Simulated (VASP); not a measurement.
# SiB (P1) in VASP: density of states with PBE

Aim: the density of states of SiB with PBE.

Program: VASP 6.6.1. These are calculated values, not measurements. Logs are shortened: lines on timing, memory, paths and dates and some standing lists are left out, and cuts for length are marked.

**1. Starting point**

The typed cell holds 8 atoms: a = 3.407 Å, b = 3.437 Å, c = 9.567 Å, α = 83.91°, β = 84.65°, γ = 60.74°.

The cell was built by a generator and needn't be a form met in nature.

**2. Density of states, PBE**

Input file POSCAR:

```
SiB                                     
1.0
    3.4073439975     -0.0001337150      0.0022274263
    1.6796159193      2.9981133689     -0.0014804553
    0.8865817515      0.6720766213      9.5023902410
  Si              B             
     4     4
Direct
     0.9377798604365615    0.2363152405519684    0.8797709424862415
     0.1515894208541180    0.9275032911069374    0.1238067608143636
     0.4329205992808128    0.5821069882743763    0.6408457995181083
     0.1728834167011085    0.9331176653501542    0.3773354506415679
     0.7757469144206154    0.9290575085471368    0.5789455927472168
     0.4932872531491710    0.2571020493465895    0.4322600265541293
     0.2708367114502765    0.5746497081291548    0.8678382207905763
     0.4750209937073365    0.3001017086936859    0.0539967364478060
```

Input file INCAR.step1:

```
SYSTEM = SiB
  ALGO = Normal
  EDIFF = 1E-6
  ENCUT = 520
  GGA = PE
  ISIF = 2
  ISMEAR = 0
  KPAR = 4
  LASPH = .TRUE.
  LCHARG = .TRUE.
  LREAL = .FALSE.
  LWAVE = .FALSE.
  NELM = 60
  PREC = Accurate
  SIGMA = 0.1
```

Input file KPOINTS.step1:

```
k-points
0
G
  10 10 4
  0 0 0
```

Input file INCAR.step2:

```
SYSTEM = SiB
  ALGO = Normal
  EDIFF = 1E-6
  ENCUT = 520
  GGA = PE
  ICHARG = 11
  ISIF = 2
  ISMEAR = -5
  KPAR = 4
  LASPH = .TRUE.
  LCHARG = .FALSE.
  LORBIT = 11
  LREAL = .FALSE.
  LWAVE = .FALSE.
  NEDOS = 1001
  NELM = 60
  PREC = Accurate
  SIGMA = 0.1
```

Input file KPOINTS.step2:

```
k-points
0
G
  15 15 6
  0 0 0
```

Potentials or basis: VASP PAW PBE potentials, release 64 (Si, B).

Command:

```
> cat potpaw_PBE.64/Si/POTCAR potpaw_PBE.64/B/POTCAR > POTCAR
> cp INCAR.step1 INCAR
> cp KPOINTS.step1 KPOINTS
> mpirun -np 4 vasp_std > vasp.out
> cp INCAR.step2 INCAR
> cp KPOINTS.step2 KPOINTS
> mpirun -np 4 vasp_std > vasp.out
```

OUTCAR:

```text
SYSTEM = SiB
   EDIFF = 1E-6
   ENCUT = 520
   GGA = PE
   ICHARG = 11
   ISIF = 2
   ISMEAR = -5
   LASPH = .TRUE.
   LORBIT = 11
   LREAL = .FALSE.
   NELM = 60
   PREC = Accurate

 ion  position               nearest neighbor table
   1  0.938  0.236  0.880-   7 1.97   7 1.99   7 1.99   8 2.14   2 2.48   3 2.78   3 3.13
   2  0.152  0.928  0.124-   8 2.04   8 2.09   8 2.15   4 2.44   1 2.48
   3  0.433  0.582  0.641-   5 2.05   5 2.07   5 2.08   7 2.19   6 2.33   4 2.71   1 2.78   1 3.13

   4  0.173  0.933  0.377-   6 2.03   6 2.06   6 2.06   5 2.25   2 2.44   3 2.71
   5  0.776  0.929  0.579-   6 1.74   3 2.05   3 2.07   3 2.08   4 2.25
   6  0.493  0.257  0.432-   5 1.74   4 2.03   4 2.06   4 2.06   3 2.33
   7  0.271  0.575  0.868-   8 1.94   1 1.97   1 1.99   1 1.99   3 2.19
   8  0.475  0.300  0.054-   7 1.94   2 2.04   2 2.09   1 2.14   2 2.15

  LATTYP: Found a triclinic cell.
 ALAT       =     3.4365383165
 B/A-ratio  =     1.0069509012
 C/A-ratio  =     2.7839919605
 COS(alpha) =     0.0135333029
 COS(beta)  =     0.1061491256
 COS(gamma) =     0.5118760328

  Lattice vectors:

 A1 = (   1.6796159193,   2.9981133689,  -0.0014804553)
 A2 = (  -1.7277280782,   2.9982470839,  -0.0037078816)
 A3 = (   0.8865817515,   0.6720766213,   9.5023902410)

Analysis of symmetry for initial positions (statically):
=====================================================================
 Subroutine PRICEL returns:
 Original cell was already a primitive cell.

 Routine SETGRP: Setting up the symmetry group for a
 triclinic supercell.

 Subroutine GETGRP returns: Found  1 space group operations
 (whereof  1 operations were pure point group operations)
 out of a pool of  2 trial point group operations.

The static configuration has the point symmetry C_1 .

Analysis of symmetry for dynamics (positions and initial velocities):
=====================================================================
 Subroutine PRICEL returns:
 Original cell was already a primitive cell.

 Routine SETGRP: Setting up the symmetry group for a
 triclinic supercell.

 Subroutine GETGRP returns: Found  1 space group operations
 (whereof  1 operations were pure point group operations)
 out of a pool of  2 trial point group operations.

The dynamic configuration has the point symmetry C_1 .

 Subroutine INISYM returns: Found  1 space group operations
 (whereof  1 operations are pure point group operations),
 and found     1 'primitive' translations

----------------------------------------------------------------------------------------

                                     Primitive cell

  volume of cell :      97.0748

  direct lattice vectors                    reciprocal lattice vectors
     3.407343997 -0.000133715  0.002227426     0.293487568 -0.164426642 -0.015753239
     1.679615919  2.998113369 -0.001480455     0.000028510  0.333515470 -0.023591246
     0.886581751  0.672076621  9.502390241    -0.000068791  0.000090504  0.105236697

  length of vectors
     3.407344728  3.436538317  9.567295045     0.336777727  0.334348794  0.105236758

  position of ions in fractional coordinates (direct lattice)
     0.937779860  0.236315241  0.879770942
     0.151589421  0.927503291  0.123806761
     0.432920599  0.582106988  0.640845800
     0.172883417  0.933117665  0.377335451
     0.775746914  0.929057509  0.578945593
     0.493287253  0.257102049  0.432260027
     0.270836711  0.574649708  0.867838221
     0.475020994  0.300101709  0.053996736

  ion indices of the primitive-cell ions
   primitive index   ion index
                 1           1
                 2           2
                 3           3
                 4           4
                 5           5
                 6           6
                 7           7
                 8           8

----------------------------------------------------------------------------------------

 KPOINTS: k-points

Automatic generation of k-mesh.
 Grid dimensions read from file:
 generate k-points for:   15   15    6

 Generating k-lattice:

  Cartesian coordinates                     Fractional coordinates (reciprocal lattice)
     0.019565838 -0.010961776 -0.001050216     0.066666667  0.000000000 -0.000000000
     0.000001901  0.022234365 -0.001572750     0.000000000  0.066666667  0.000000000
    -0.000011465  0.000015084  0.017539450     0.000000000  0.000000000  0.166666667

  Length of vectors
     0.022451848  0.022289920  0.017539460

  Shift w.r.t. Gamma in fractional coordinates (k-lattice)
     0.000000000  0.000000000  0.000000000

 TETIRR: Found   4048 inequivalent tetrahedra from     8100

 Subroutine IBZKPT returns following result:
 ===========================================

 Found    676 irreducible k-points:

 Following reciprocal coordinates:
            Coordinates               Weight
  0.000000  0.000000  0.000000      1.000000
  0.066667 -0.000000 -0.000000      2.000000
  0.133333  0.000000 -0.000000      2.000000
  0.200000 -0.000000 -0.000000      2.000000
  0.266667  0.000000 -0.000000      2.000000
  0.333333  0.000000 -0.000000      2.000000
[... 16 lines left out ...]
 -0.066667  0.066667  0.000000      2.000000
 -0.000000  0.133333 -0.000000      2.000000
 [... further k-points ...]
   k-points           NKPTS =    676   k-points in BZ     NKDIM =    676   number of bands    NBANDS=     19
   number of dos      NEDOS =   1001   number of ions     NIONS =      8
   total plane-waves  NPLWV =  56448
   dimension x,y,z NGX =    28 NGY =   28 NGZ =   72
   dimension x,y,z NGXF=    56 NGYF=   56 NGZF=  144
   ions per type =               4   4
   NGX,Y,Z   is equivalent  to a cutoff of  13.66, 13.55, 12.51 a.u.
   NGXF,Y,Z  is equivalent  to a cutoff of  27.32, 27.09, 25.02 a.u.
 SYSTEM =  SiB
   PREC   = accura    normal or accurate (medium, high low for compatibility)
   ISTART =      0    job   : 0-new  1-cont  2-samecut
   ICHARG =     11    charge: 1-file 2-atom 10-const
   ISPIN  =      1    spin polarized calculation?
   LNONCOLLINEAR =      F non collinear calculations
   LSORBIT =      F    spin-orbit coupling
   LASPH  =      T    aspherical Exc in radial PAW
   ENCUT  =  520.0 eV  38.22 Ry    6.18 a.u.   6.34  6.39 17.79*2*pi/ulx,y,z
   NELM   =     60;   NELMIN=  2; NELMDL=  0     # of ELM steps
   EDIFF  = 0.1E-05   stopping-criterion for ELM
   LREAL  =      F    real-space projection
   EDIFFG = 0.1E-04   stopping-criterion for IOM
   NSW    =      0    number of steps for IOM
   IBRION =     -1    ionic relax: 0-MD 1-quasi-New 2-CG
   NFREE  =      0    steps in history (QN), initial steepest desc. (CG)
   ISIF   =      2    stress and relaxation
   ISYM   =      2    0-nonsym 1-usesym 2-fastsym
   POTIM  = 0.5000    time-step for ionic-motion
   TEBEG  =    0.0;   TEEND  =   0.0 temperature during run
   PSTRESS=    0.0 pullay stress
   NELECT =      28.0000    total number of electrons
   NUPDOWN=      -1.0000    fix difference up-down
   EMIN   =  10.00;   EMAX   =-10.00  energy-range for DOS
   EFERMI =   0.00;   METHOD = LEGACY
   ISMEAR =    -5;   SIGMA  =   0.10  broadening in eV -4-tet -1-fermi 0-gaus
   EFERMI_NEDOS =   21; number of points for ismear=-14 and -15
   IALGO  =     38    algorithm
   IMIX   =      4    mixing-type and parameters
     AMIX     =   0.40;   BMIX     =  1.00
     AMIX_MAG =   1.60;   BMIX_MAG =  1.00
  volume/ion in A,a.u.               =      12.13        81.89
  Fermi-wavevector in a.u.,A,eV,Ry     =   1.081663  2.044047 15.918752  1.169995
  Thomas-Fermi vector in A             =   2.217685
   LORBIT       =     11    0 simple, 1 ext, 2 COOP (PROOUT), +10 PAW based schemes
   GGA     = PE    functional components
   LHFCALC =     F    Hartree Fock is set to
   AEXX    =    0.0000 exact exchange contribution
   IVDW    =     0    specifies the selected vdW correction
   LEPSILON=     F    determine dielectric tensor
   LRPA    =     F    only Hartree local field effects (RPA)
 non-spin polarized calculation
 Fermi weights with tetrahedron method with Bloechl corrections
  energy-cutoff  :      520.00
  volume of cell :       97.07
 maximum number of plane-waves:      2637
 NGX is ok and might be reduce to    28

 number of electron      28.0000000 magnetization

 Free energy of the ion-electron system (eV)
  ---------------------------------------------------
  ext. energy  EPLUGINS =         0.00000000
  ---------------------------------------------------
  free energy    TOTEN  =       -46.16599252 eV

  energy without entropy =      -46.16599252  energy(sigma->0) =      -46.16599252

 E-fermi :   7.2347     XC(G=0): -10.6749

 val. band max:        7.2926265875   @ k =   0.0000  -0.0667   0.1667
 cond. band min:       7.1651071763   @ k =  -0.2667   0.4000   0.3333
 fundamental gap:     -0.1275194112
 Fermi energy:         7.2346517241

 k-point     1 :       0.0000    0.0000    0.0000
  band No.  band energies     occupation
      1      -6.8686      2.00000
      2      -5.9994      2.00000
      3      -4.1583      2.00000
      4      -1.0356      2.00000
      5      -0.0656      2.00000
      6       4.6218      2.00000
[... 11 lines left out ...]
     18      10.6094      0.00000
     19      11.0633      0.00000
[... 485 lines left out ...]
 k-point    24 :      -0.0000    0.1333   -0.0000
  band No.  band energies     occupation
      1      -6.6187      2.00000
      2      -5.7597      2.00000
      3      -3.9049      2.00000
      4      -0.8334      2.00000
      5       0.1677      2.00000
      6       3.2490      2.00000
[... 11 lines left out ...]
     18      10.9532      0.00000
     19      11.0885      0.00000

 [... further k-points ...]

------------------------ aborting loop because EDIFF is reached ----------------------------------------

  FORCE on cell =-STRESS in cart. coord.  units (eV):
  Direction    XX          YY          ZZ          XY          YZ          ZX
  --------------------------------------------------------------------------------------
  -------------------------------------------------------------------------------------
  Total        0.0080985      0.0405279     -0.1109125     -0.0455641     -0.0772664     -0.0126801
  in kB        0.1336621      0.6688963     -1.8305626     -0.7520156     -1.2752486     -0.2092793
  external PRESSURE =      -0.3426681 kB  Pullay stress =       0.0000000 kB

 VOLUME and BASIS-vectors are now :
 -----------------------------------------------------------------------------
  energy-cutoff  :      520.00
  volume of cell :       97.07
      direct lattice vectors                 reciprocal lattice vectors
     3.407343997 -0.000133715  0.002227426     0.293487568 -0.164426642 -0.015753239
     1.679615919  2.998113369 -0.001480455     0.000028510  0.333515470 -0.023591246
     0.886581751  0.672076621  9.502390241    -0.000068791  0.000090504  0.105236697

 POSITION                                       TOTAL-FORCE (eV/Angst)
 -----------------------------------------------------------------------------------
      4.37225      1.29965      8.36167        -0.007089      0.010495      0.007212
      2.18413      2.86395      1.17542         0.008153      0.014285      0.004234
      3.02099      2.17586      6.08967         0.003371      0.007324     -0.015471
      2.49089      3.05117      3.58459         0.007328      0.009512      0.007423
      4.71698      3.17441      5.50172         0.002703     -0.025085     -0.006792
      2.49587      1.06127      4.10822        -0.010721      0.011075      0.007015
      2.65743      2.30608      8.24629        -0.011346     -0.015652      0.000459
      2.17049      0.93597      0.51371         0.007600     -0.011954     -0.004080
 -----------------------------------------------------------------------------------
    total drift:                               -0.000057     -0.004130     -0.002633

  FREE ENERGIE OF THE ION-ELECTRON SYSTEM (eV)
  ---------------------------------------------------
  free  energy   TOTEN  =       -46.1659925184 eV

  energy  without entropy=      -46.1659925184  energy(sigma->0) =      -46.16599252

 total charge

# of ion       s       p       d       tot
------------------------------------------
    1        0.757   0.932   0.000   1.689
    2        0.754   0.902   0.000   1.656
    3        0.746   0.880   0.000   1.626
    4        0.749   0.925   0.000   1.674
    5        0.694   1.210   0.000   1.905
    6        0.698   1.200   0.000   1.898
    7        0.690   1.270   0.000   1.960
    8        0.672   1.171   0.000   1.843
--------------------------------------------------
tot          5.760   8.492   0.000  14.251
```

Wall time 2.8 min (4 MPI ranks of Intel Xeon Platinum 8488C (Sapphire Rapids), shared host); peak memory 0.98 GiB.

Results:

* Valence electrons inside the program's atomic spheres: Si 1.69, 1.66, 1.63, 1.67; B 1.91, 1.90, 1.96, 1.84

Levels at points of the mesh, in eV from the Fermi level:
```tsv
k point	band 12	band 13	band 14	band 15	band 16	band 17
(0.00, 0.00, 0.00)	-1.00	-0.30	0.31	0.65	2.80	3.01
(0.00, 0.00, 0.50)	-0.97	0.20	0.67	1.42	2.89	2.92
```

States per cell in windows of 0.5 eV (zero at the Fermi level; states under -8 eV left out):
```
from (eV)  total  B7_p  B6_p  B5_p  B8_p  Si1_p  Si2_p
     -8.0   1.02  0.04  0.03  0.02  0.02   0.02   0.02
     -7.5   0.76  0.03  0.02  0.02  0.02   0.02   0.02
     -7.0   1.10  0.04  0.03  0.04  0.03   0.03   0.02
     -6.5   0.95  0.04  0.03  0.03  0.03   0.04   0.03
     -6.0   1.16  0.05  0.04  0.04  0.04   0.05   0.04
     -5.5   1.31  0.07  0.05  0.05  0.05   0.05   0.04
     -5.0   1.39  0.08  0.06  0.06  0.06   0.06   0.05
     -4.5   1.42  0.10  0.07  0.07  0.07   0.08   0.05
     -4.0   1.69  0.12  0.09  0.09  0.09   0.09   0.07
     -3.5   1.63  0.11  0.10  0.10  0.09   0.07   0.07
     -3.0   1.63  0.10  0.11  0.11  0.10   0.07   0.08
     -2.5   1.65  0.10  0.11  0.12  0.12   0.07   0.09
     -2.0   1.57  0.09  0.11  0.11  0.12   0.05   0.10
     -1.5   1.54  0.09  0.10  0.10  0.13   0.05   0.10
     -1.0   0.78  0.05  0.06  0.06  0.06   0.02   0.04
     -0.5   0.55  0.03  0.05  0.05  0.04   0.01   0.03
      0.0   0.80  0.03  0.08  0.07  0.03   0.02   0.03
      0.5   0.98  0.04  0.09  0.08  0.03   0.04   0.04
      1.0   0.70  0.03  0.04  0.03  0.02   0.04   0.02
      1.5   1.04  0.04  0.04  0.04  0.04   0.07   0.03
      2.0   1.03  0.04  0.03  0.03  0.04   0.05   0.03
      2.5   1.56  0.06  0.04  0.04  0.07   0.06   0.04
      3.0   1.40  0.05  0.04  0.04  0.05   0.04   0.04
      3.5   1.42  0.05  0.04  0.04  0.05   0.04   0.04
      4.0   0.89  0.04  0.02  0.03  0.04   0.03   0.03
      4.5   0.13  0.01  0.00  0.00  0.01   0.00   0.00
      5.0   0.02  0.00  0.00  0.00  0.00   0.00   0.00
      5.5   0.00  0.00  0.00  0.00  0.00   0.00   0.00
```

Caveat: tetrahedron occupations give inexact forces and stress in metals.
